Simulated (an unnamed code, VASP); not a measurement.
# Cross-check of TaSi26C27 (Ta_Si) between VASP and the unnamed code

Aim: how closely do two programs agree when they are given the same cell, functional and k mesh? The cell is taken from a series of runs on this material, whose earlier steps may have relaxed, scaled, displaced or heated it; both programs get it as it stands.

Main program and level: unnamed code; plane waves, with VASP 6.6.1 beside it; r2SCAN.

### Step 1. Set-up

The cell holds 54 atoms: 26 Si, 27 C and 1 Ta. Its edges and angles: a = 9.242 Å, b = 9.242 Å, c = 9.242 Å, α = 60.0°, β = 60.0°, γ = 60.0°. It derives from SiC (SiC (F-43m)). Nearest the centre at fractional (0.333, 0.667, 0.667): Ta54 at 0.02 Å, C41 at 2.01 Å, C35 at 2.02 Å, C43 at 2.02 Å, C44 at 2.03 Å, Si23 at 3.11 Å, Si13 at 3.11 Å, Si25 at 3.11 Å.

As a file:

```
Si C Ta
1.0
     0.00000    6.53489    6.53489
     6.53489    0.00000    6.53489
     6.53489    6.53489    0.00000
Si C Ta
26 27 1
Cartesian
  0.0039 6.5337 6.5306
  8.7132 8.7091 13.0651
  4.3757 10.8704 6.5374
  2.1785 6.5330 8.7056
  4.3564 8.7110 8.7077
  6.5358 10.8904 8.7077
  4.3717 6.5396 10.8668
  6.5353 8.7110 10.8861
  8.7082 10.8741 10.8674
  0.0030 2.1748 2.1745
  2.1849 4.3329 2.1954
  4.3814 6.5283 2.1984
  2.1852 2.1912 4.3319
  4.3565 4.3551 4.3512
  6.5199 6.5279 4.3331
  4.3807 2.2003 6.5226
  6.5121 4.3320 6.5235
  0.0034 4.3580 4.3555
  2.1791 6.5337 4.3556
  4.3556 8.7100 4.3560
  2.1792 4.3584 6.5306
  4.3545 6.5328 6.5303
  6.5160 8.7296 6.5375
  4.3553 4.3574 8.7093
  6.5132 6.5394 8.7298
  8.7083 8.7358 8.7332
  1.0890 1.0892 1.0860
  3.2678 3.2647 1.0859
  5.4477 5.4454 1.0861
  3.2683 1.0878 3.2597
  5.4466 3.2663 3.2625
  7.6249 5.4446 3.2615
  5.4475 1.0875 5.4402
  7.6245 3.2655 5.4405
  9.8736 5.3726 5.3668
  1.0880 3.2672 3.2667
  3.2682 5.4453 3.2637
  5.4483 7.6251 3.2676
  3.2680 3.2672 5.4402
  5.4459 5.4442 5.4405
  7.5537 7.6934 5.3677
  5.4464 3.2658 7.6231
  7.5415 5.3613 7.6940
  9.8903 7.7102 7.7035
  1.0905 5.4450 5.4425
  3.2687 7.6233 5.4418
  5.4478 9.8022 5.4410
  3.2697 5.4434 7.6210
  5.4449 7.6223 7.6208
  7.6255 9.8023 7.6210
  5.4477 5.4424 9.8016
  7.6254 7.6226 9.7986
  9.8055 9.8024 9.8023
  8.7209 6.5393 6.5564
```

### Step 2. The unnamed code: single point, r2SCAN

The unnamed code runs on its PAW soft_1 files.

A single point takes one fixed geometry, so differences don't come from the geometry; what else differs is listed under the comparison.

Input file input.yaml:

```yaml
crystal:
  checkpoint: "../q0_M1.relax.run"
  host: checkpoint
basis:
  ecutwfc: 500
  xc_grid: 2
hamiltonian:
  xc: r2scan
  pseudopotentials: { kind: paw, paw: { folder: soft_1 } }
kpoints:
  mp_grid: { grid: [2, 2, 2], shift: [0.5, 0.5, 0.5] }
magnetization:
  spin_polarized: true
  initial_magnetization: 1
  spin_locking: { lock_magnetization: hard }
scf:
  occupations: { method: fixed }
  max_iter: 80
output:
  forces: true
  eigenvalues: true
  charged_corrections:
    epsilon: 7.06
    static_epsilon: 10.43
    defect_position: [0.333333, 0.666667, 0.666667]
  eigenstates: { localisation: true }
  populations: true
  efg: {}
  band_densities: [{ bands: [v1, v1] }, { bands: [c1, c1] }]
  write_density: true
  write_potential: true
  volumetric_format: npy
checkpoint:
  read: "../q0_M1.relax.run"
  write: "../q0_M1.point.run"
  compress: false
  write_wavefunctions: false
  write_every: 100000
```

Launch:

```bash
dft run input.yaml --threads 4 --pin off --max-ram 7536MiB --backend cpu --events-out ev --progress --plain --runs-dir out
```

Numbers of over 12 decimals in the logs are rounded to 6 here.

Log:

```text
Warning: This run holds its total moment fixed (magnetization.spin_locking.lock_magnetization: hard) and mixes its density by anderson or broyden (scf.mixing.algorithm, typed or taken by auto). Slabs with a fixed moment have converged under broyden above another state at the same moment, at the default mixing steps and at smaller ones, and under scf.lower_state_search: standard, light or off a state that such a mixer [...]
crystal.checkpoint: the structure is that of <dir>, a `relax` run, at its step 7: its result, under r2scan at a charge of 0 e; 54 atoms read, 0 with a starting moment; crystal.structure_sha256 for this input is
Ta: output.efg is read without spin–orbit coupling, which moves field gradients at and beside such atoms by some per cent and up to a factor of two; PAW files take it under magnetization.noncollinear and magnetization.spin_orbit
Engine: dft, aarch64-unknown-linux-gnu
Pseudopotentials: kind: paw
Pseudopotential: Si, paw, valence charge 4, recommended cutoff 500 eV (meta_gga), soft_1/Si.paw
Pseudopotential: C, paw, valence charge 4, recommended cutoff 500 eV (meta_gga), soft_1/C.paw
Pseudopotential: Ta, paw, valence charge 13, recommended cutoff 500 eV (meta_gga), soft_1/Ta.paw
Functional definition: r2SCAN
  parameter k0 = 0.174
  parameter k1 = 0.065
  parameter a1 = 4.9479
  exchange = r2scan_x(k0 = k0, k1 = k1, a1 = a1)
  correlation = r2scan_c
Crystal: 54 atoms, lattice volume = 558.142 Å³
Basis set: ecut = 500 eV, 14163 PW (Γ), exchange–correlation on 144×144×144 points (8 copies of the dense FFT grid, shifted against one another)
Bands: 167, of which v1, the nominal top of the filled ones, is band 113 counted from 1 (112 counted from 0)
Symmetry: 1 space group operations
Space group: P1 (ITA 1), of the structure as read, at distance tolerance 8.2e-5 Å
Magnetic group: BNS 1.1 (UNI 1), of the structure as read, at distance tolerance 8.2e-5 Å
k-points: 4 of 8 (time reversal used)
Non-local potential: Si, projectors of the file, l = 0: 2, l = 1: 2, l = 2: 1
Non-local potential: C, projectors of the file, l = 0: 2, l = 1: 2, l = 2: 1
Non-local potential: Ta, projectors of the file, l = 0: 3, l = 1: 2, l = 2: 2, l = 3: 1
PAW form: soft (Blöchl's): semilocal exchange-correlation on the pseudo side does not see the compensation charge
PAW frozen core: Si, regenerated for the run's functional (the file was generated under x = pbe(κ = 0.804, μ = 0.219515), c = pbe(β = 0.066725))
PAW frozen core: C, regenerated for the run's functional (the file was generated under x = pbe(κ = 0.804, μ = 0.219515), c = pbe(β = 0.066725))
PAW frozen core: Ta, regenerated for the run's functional (the file was generated under x = pbe(κ = 0.804, μ = 0.219515), c = pbe(β = 0.066725))
PAW one-centre angular grid: Si, 302 points (default); XC on 160 Gauss nodes
PAW one-centre angular grid: C, 302 points (default); XC on 219 of its mesh's 2255 points in the sphere
PAW one-centre angular grid: Ta, 590 points (default); XC on 160 Gauss nodes
Initial density: read from a saved state, or passed on in memory by an earlier SCF of this step, an earlier step, the calling program or the single point that the run made first
Stability of the state it starts from, as read at its close in the collinear treatment: not read, because the mixer in use, unlike msr1, does not test its closes by its own steps (another_mixer); its run was given moments
Starting moments: Σ|m| = 1 μB on 54 of 54 sites; this step starts from the density that it was given
Initial wavefunctions: those read from a saved state, or passed on in memory by an earlier step or the calling program
Functional: x = r2scan, c = r2scan; τ floored in thin density (d = 2e-4 eV/Å³)
SCF iter   1: F=—  HF=-33368.825525 eV  |F-HF|=—  |Δ(HF+E_count)|=         —  Δρ=6.04e-7 (↑6.04e-7 ↓5.82e-7)  dr2=4.04e-9  dr2_τ=5.06e-11  dr2_m=1.38e-11  M=1.000 μB ∫|m|=1.053 μB  β_m=1.20  ethr=5.68e-12  ⟨swp⟩=3.5  Hψ=3156  notcnv=0
preconditioner: auto → Resta (q_TF=auto, 2.345 Å⁻¹)  ε∞=4.4  [insulator: Δε(μ)=0.105 eV  Ē_g=12.536 eV  n_scr=112 (ndim 8)  ℏωp=23.2 eV  f_vac=0.000  ε∞_Penn≈4.4]
spin=Collinear: Resta preconditioning applied to the charge; magnetization (m = ρ↑ − ρ↓) channel mixes plain (no charge-response kernel on spin).
[...]
atom  54  C  V_zz =    -0.178352   η = 0.6413   by run symmetry: allowed
            electrostatic potential = -419.182820 V   contact ρ = 865.591603 e/Å³   contact ρ_s (e/Å³): all electrons +0.148772, valence +0.141614
--- Band table (eV; the first three rows and the last of 8) ---
  k-point 0 ↑: bands = [... 109 lower, 9.0607, 9.5339, 9.5343, 12.1115, 12.2166, 12.3483, 12.6133, 12.6182, ... 50 higher]
  k-point 1 ↑: bands = [... 109 lower, 9.0841, 9.2115, 9.4153, 11.6926, 12.3482, 12.6495, 12.7693, 13.0256, ... 50 higher]
  k-point 2 ↑: bands = [... 109 lower, 9.0886, 9.2119, 9.4131, 11.7145, 12.4027, 12.6236, 12.7740, 12.9770, ... 50 higher]
  k-point 3 ↓: bands = [... 109 lower, 9.1029, 9.2254, 9.4238, 11.8234, 12.5466, 12.8059, 12.8886, 13.1823, ... 50 higher]
--- Löwdin populations: 54 sites ---
  site symbol       q [e]    m [muB]
     0     Si      2.9519     0.0136
     1      C      4.9715     0.0029
     2     Si      2.9513     0.0125
     3      C      4.9739     0.0025
     4     Si      2.9623     0.0291
     5      C      4.9749     0.0046
     6     Si      2.9499     0.0129
     7      C      4.9749     0.0040
     8     Si      2.9541     0.0170
     9      C      4.9756     0.0076
    10     Si      2.9548     0.0165
    11      C      4.9756     0.0054
    12     Si      2.9552     0.0233
    13      C      4.9752     0.0052
    14     Si      2.9549     0.0153
    15      C      4.9751     0.0050
    16     Si      2.9521     0.0205
    17      C      4.9364     0.0027
    18     Si      2.9446     0.0135
    19      C      4.9696     0.0122
    20     Si      2.9583     0.0230
    21      C      4.9748     0.0050
    22     Si      2.9549     0.0200
    23      C      4.9694     0.0108
[...]
46     Si      2.9621     0.0291
    47      C      4.9749     0.0046
    48     Si      2.9447     0.0134
    49      C      4.9695     0.0121
    50     Si      2.9579     0.0227
    51      C      4.9748     0.0050
    52     Si      2.9551     0.0202
    53      C      4.9696     0.0112
  spilling = 0.010043 (of n_electrons = 225.000000)
--- Band densities, each state counted as filled ---
  window                                       electrons  max residual (eV)  cut levels
  bands: [v1, v1]                    1.000000 + 1.000000             1.4e-5           0
  bands: [c1, c1]                    1.000000 + 1.000000             5.1e-5           0
```

It took 57 s on 4 threads of Arm Neoverse V1, shared host; peak memory 2.8 GiB.

### Step 3. VASP: single point, r2SCAN

The same cell, functional and mesh now go to VASP, with its own data sets.

Lines of VASP's logs that name or quote its potential files are left out.

Input file INCAR:

```
SYSTEM = TaSi26C27
PREC = Accurate
ENCUT = 580
EDIFF = 1E-06
NELM = 200
ISMEAR = 0
SIGMA = 0.01
LREAL = Auto
ALGO = Normal
METAGGA = R2SCAN
LASPH = .TRUE.
NBANDS = 152
ISPIN = 2
MAGMOM = 0 0 0.01 0 0 0 0 0 0 0 0 0 0 0 0 0 0 0 0 0 0 0 0.01 0 0 0 0 0 0 0 0 0 0 0 -0 0 0 0 0 0 -0 0.01 0 -0 0 0 0.01 0 0 0 0 0 0 0.08
LMAXMIX = 4
LORBIT = 11
LWAVE = .FALSE.
LCHARG = .FALSE.
ISIF = 2
ISYM = 0
NUPDOWN = 1
GGA_COMPAT = .FALSE.
LMIXTAU = .TRUE.
KPAR = 4
```

Input file POSCAR:

```
TaSi26C27
1.0
    0.0000000000      6.5348887282      6.5348887282
    6.5348887282      0.0000000000      6.5348887282
    6.5348887282      6.5348887282      0.0000000000
Si C Ta
26 27 1
Direct
    0.9992807458      0.0000565451      0.0005428327
    0.9993282687      0.9999555396      0.3333765822
    0.9971244478      0.0032609605      0.6663228205
    0.9992627751      0.3329163400      0.0004531391
    0.9994271896      0.3330682408      0.3335742119
    0.9994332339      0.3330648868      0.6670676136
    0.9973125757      0.6655731885      0.0034043867
    0.9993890876      0.6664568885      0.3336082381
    0.9972104254      0.6657759901      0.6667953322
    0.3325452326      0.0002027304      0.0002509647
    0.3323181904      0.0036265892      0.3307176292
    0.3324685290      0.0039366185      0.6665238584
    0.3319024945      0.3309929443      0.0033982896
    0.3328195628      0.3330294144      0.3336159630
    0.3321512239      0.3309245669      0.6667844069
    0.3322309793      0.6658815190      0.0044736488
    0.3323228818      0.6659355017      0.3305784166
    0.6664281624      0.0000666845      0.0004559764
    0.6664416915      0.0000778601      0.3333749159
    0.6664482099      0.0001233055      0.6663923720
    0.6664136590      0.3329305419      0.0005372380
    0.6663152878      0.3329764215      0.3333682605
    0.6695666983      0.3308330597      0.6662770737
    0.6665326254      0.6662119091      0.0002529849
    0.6699406438      0.6659414320      0.3307449596
    0.6702976226      0.6660922840      0.6664980602
    0.0831161870      0.0830733832      0.0835658682
    0.0828405724      0.0833216790      0.4167370592
    0.0829274915      0.0832771229      0.7503508556
    0.0825739879      0.4162453745      0.0838872761
    0.0828008974      0.4164371466      0.4170224478
    0.0827242674      0.4163654628      0.7504370617
    0.0826568878      0.7498325609      0.0837651582
    0.0827517950      0.7497759393      0.4169574356
    0.0662427931      0.7550107708      0.7559019186
    0.4166787306      0.0832073607      0.0832806608
    0.4162919240      0.0831383215      0.4169731765
    0.4165613335      0.0834653098      0.7502640956
    0.4161835588      0.4163019976      0.0837839472
    0.4161423575      0.4163950676      0.4169597371
    0.4213824070      0.4000102084      0.7558950288
    0.4164200889      0.7501007985      0.0833331781
    0.4218774972      0.7555020699      0.3985282490
    0.4226082227      0.7562183952      0.7572387139
    0.7495909670      0.0832467136      0.0836295192
    0.7495405811      0.0831879071      0.4170068708
    0.7494690009      0.0831362896      0.7505119663
    0.7494166501      0.4167840016      0.0835549416
    0.7496833363      0.4164862120      0.4167133592
    0.7496568611      0.4165450140      0.7503424130
    0.7495410377      0.7503462348      0.0832835278
    0.7494983006      0.7499320712      0.4169459778
    0.7497629809      0.7502302029      0.7502503652
    0.3347300665      0.6685634528      0.6659448304
```

Input file KPOINTS:

```
Points of the shifted mesh
8
Reciprocal
 0.2500000000  0.2500000000  0.2500000000 1
 0.2500000000  0.2500000000  0.7500000000 1
 0.2500000000  0.7500000000  0.2500000000 1
 0.2500000000  0.7500000000  0.7500000000 1
 0.7500000000  0.2500000000  0.2500000000 1
 0.7500000000  0.2500000000  0.7500000000 1
 0.7500000000  0.7500000000  0.2500000000 1
 0.7500000000  0.7500000000  0.7500000000 1
```

PAW data sets: Si, C and Ta_pv (PBE family, release 64).

Launch:

```bash
mpirun -np 8 vasp_std
```

Log:

```text
[banner, memory and clock lines left out]
running    8 mpi-ranks, on    1 nodes
[...]
|                                                                             |
|           W    W    AA    RRRRR   N    N  II  N    N   GGGG   !!!           |
|           W    W   A  A   R    R  NN   N  II  NN   N  G    G  !!!           |
|           W    W  A    A  R    R  N N  N  II  N N  N  G       !!!           |
|           W WW W  AAAAAA  RRRRR   N  N N  II  N  N N  G  GGG   !            |
|           WW  WW  A    A  R   R   N   NN  II  N   NN  G    G                |
|           W    W  A    A  R    R  N    N  II  N    N   GGGG   !!!           |
|                                                                             |
|     For optimal performance we recommend to set                             |
|       NCORE = 2 up to number-of-cores-per-socket                            |
|     NCORE specifies how many cores store one orbital (NPAR=cpu/NCORE).      |
|     This setting can greatly improve the performance of VASP for DFT.       |
[...]
|                                                                             |
|     You enforced a specific xc type in the INCAR file but a different       |
|     [... a line on the potential file left out ...]
|     I HOPE YOU KNOW WHAT YOU ARE DOING!                                     |
|                                                                             |

 LDA part: xc-table for (None), standard interpolation
 POSCAR, INCAR and KPOINTS ok, starting setup
[...]
entering main loop
       N       E                     dE             d eps       ncg     rms          rms(c)
DAV:   1     0.685640706568E+03    0.68564E+03   -0.11341E+05  4864   0.150E+03
DAV:   2    -0.557695318717E+03   -0.12433E+04   -0.11706E+04  5928   0.270E+02
DAV:   3    -0.642875086859E+03   -0.85180E+02   -0.84146E+02  5928   0.658E+01
DAV:   4    -0.644781019241E+03   -0.19059E+01   -0.18971E+01  5864   0.107E+01
[...]
DAV:  17    -0.558443487998E+03   -0.24470E-04   -0.91396E-05  5344   0.257E-02    0.445E-02
DAV:  18    -0.558443502409E+03   -0.14411E-04   -0.15571E-05  5768   0.109E-02    0.202E-02
DAV:  19    -0.558443502638E+03   -0.22928E-06   -0.38236E-06  5256   0.583E-03
   1 F= -.55844350E+03 E0= -.55844350E+03  d E =-.142381E-12  mag=     1.0000
```

Parts of OUTCAR (step 3):

```text
  FREE ENERGIE OF THE ION-ELECTRON SYSTEM (eV)
  ---------------------------------------------------
  free  energy   TOTEN  =      -558.4435026384 eV

  energy  without entropy=     -558.4435026384  energy(sigma->0) =     -558.44350264

 magnetization (x)
# of ion       s       p       d       tot
------------------------------------------
    1        0.000   0.002   0.000   0.003
    2        0.000   0.002   0.000   0.002
    3        0.003   0.006   0.000   0.009
    4        0.001   0.002   0.000   0.003
    5        0.001   0.003   0.000   0.004
    6        0.000   0.004   0.000   0.004
    7        0.001   0.004   0.000   0.005
    8        0.000   0.003   0.000   0.004
    9        0.001   0.004   0.000   0.005
   10        0.000   0.002   0.000   0.003
   11        0.001   0.004   0.000   0.005
   12        0.000   0.004   0.000   0.004
   13        0.002   0.004   0.000   0.006
[...]
--------------------------------------------------
tot          0.072   0.082   0.156   0.310
```

SCAN-type functionals tend to overstate the moments of itinerant magnets.

### Step 4. Side by side

Known differences besides the potentials themselves: VASP starts from the moments at which the unnamed code ended; VASP keeps PBE cores, the unnamed code makes them for the functional; fixed occupations in the unnamed code, narrow Gaussian smearing in VASP; the data sets hold 225 valence electrons in the unnamed code (on its PAW soft_1 files) and 223 in VASP; the cutoff is 500 eV in the unnamed code and 580 eV in VASP (PREC = Accurate, projectors in real space); site moments are counted in spheres of each program's own size. Total energies have different zeros and are not compared.

Compared:

```tsv
quantity	unnamed code	VASP	difference
total moment, fixed by the input (μB)	1.00	1.00	0.00
moment on Ta54 (μB)	0.08	0.17	-0.09
```

The largest component of a force difference here is 43 meV/Å. The total moments and the pattern agree; the site moments differ because the programs count them in spheres of different size.

### Step 5. Summary of results

| Quantity | Value |
| --- | --- |
| difference in moment on Ta54 (single point, r2SCAN) | -0.089 μB |
| r.m.s. force difference (single point, r2SCAN) | 11 meV/Å |

The r.m.s. force difference is 11 meV/Å (single point, r2SCAN), within the 12 meV/Å picked in this series as the mark of a large difference. The data sets hold unlike numbers of valence electrons (225 in the unnamed code and 223 in VASP), so part of the differences may come from the potentials. How closely two codes agree says nothing of how well the functional describes the real material.

[Lines on the potential files, build, host, timing and source positions are cut from VASP's logs without a mark.]

[Logs are printed without paths, hosts, clocks, repeated set-up lines and the standing remarks that a program may print on its own settings, such as how far it seeks lower states.]

[Hosts, paths, dates, database ids (printed as entryN), source tags and the programs' standing remarks are cut or masked in the printed files.]

[VASP runs that did not converge can be left out without a line of their own.]
